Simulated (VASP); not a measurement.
Given:

```xyz
2
Lattice="0.0000 2.3000 2.3000 2.3000 0.0000 2.3000 2.3000 2.3000 0.0000" Properties=species:S:1:pos:R:3 pbc="T T T"
N      0.0000     0.0000     0.0000
Zr     2.3000     2.3000     2.3000
```

These are r2SCAN+rVV10, VASP's PBE PAW potentials (set 64) (plane waves; VASP) values and carry that method's errors. Numerical set-up: 520 eV cut-off, 9×9×9 Γ-centred mesh, Gaussian smearing of 0.050 eV, potentials N Zr_sv.

Q: The ions, cell shape and volume are relaxed. What does this cell relax into?

A: 
```xyz
2
Lattice="0.0000 2.2901 2.2901 2.2901 0.0000 2.2901 2.2901 2.2901 0.0000" Properties=species:S:1:pos:R:3 pbc="T T T"
N      0.0000     0.0000     0.0000
Zr     2.2901     2.2901     2.2901
```
Space group Fm-3m (225), at a tolerance of 0.03 Å.

Q: How do energy and volume change from the first to the last step?

A: The energy (σ→0) changes by -1.7 meV/atom and the volume by -1.3 %, in 3 ionic steps.

| step | E(σ→0) (eV) | max force (eV/Å) | pressure (GPa) | volume (Å³) |
|---|---|---|---|---|
| 1 | -35.5711 | 0.000 | -3.42 | 24.33 |
| 2 | -35.5619 | 0.000 | 7.03 | 23.43 |
| 3 | -35.5745 | 0.000 | -0.03 | 24.02 |

The structure comes from a measured ZrN entry (Fm-3m) of the Crystallography Open Database, whose conditions weren't checked. This run relaxes it. Symmetry was kept, so distortions that lower it aren't found. The electron count is odd and the run is not spin-polarised, which forces a metal.
